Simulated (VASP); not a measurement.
A convergence study with VASP on PtSe$_{2}$ (1T layered): one setting is varied, all else stays as given below, so the limit is that of these other settings.

```xyz
3
Lattice="1.8650 -3.2303 0.0000 1.8650 3.2303 0.0000 0.0000 0.0000 5.0800" Properties=species:S:1:pos:R:3 pbc="T T T"
Pt     0.0000     0.0000     0.0000
Se     1.8650     1.0768     1.2954
Se     1.8650    -1.0768     3.7846
```

These are PBE GGA, VASP's PBE PAW potentials (set 64) (plane waves; VASP 6.6.1) values and carry that method's errors. The tightest run used: 550 eV cut-off, 16×16×10 Γ-centred mesh, tetrahedra with Blöchl corrections, potentials Pt Se.

| setting | E (eV/atom) | pressure (GPa) | largest force (eV/Å) | irreducible k-points |
|---|---|---|---|---|
| 3×3×2 mesh | -4.7520 | 4.71 | 0.180 | 6 |
| 4×4×2 mesh | -4.7601 | 4.51 | 0.111 | 8 |
| 5×5×3 mesh | -4.7449 | 4.73 | 0.049 | 12 |
| 6×6×4 mesh | -4.7385 | 4.86 | 0.113 | 24 |

Question: These are the cheaper rows. Give a rough estimate of the energy and pressure at 16×16×10 mesh. (Energy, pressure and largest force all jump about on these meshes, so none can be extrapolated smoothly. How far the last row lies off can only be told from the tightest run, and is given with the answer.)

Answer: 
| quantity | tightest run | last row shown is off by |
|---|---|---|
| E (eV/atom) | -4.7398 | 0.0012 |
| pressure (GPa) | 4.80 | 0.06 |

Left out are rungs that failed or repeat a setting and relaxations that didn't move; long series are thinned to 24 rows.

The compound is PtSe2 in the 1T layered structure. The cell was not relaxed at this level, forces remain on its atoms. Bulk PtSe2 is a semimetal in PBE, and with partly filled bands the forces and pressure from tetrahedra with Blöchl corrections are not exact derivatives of the energy.
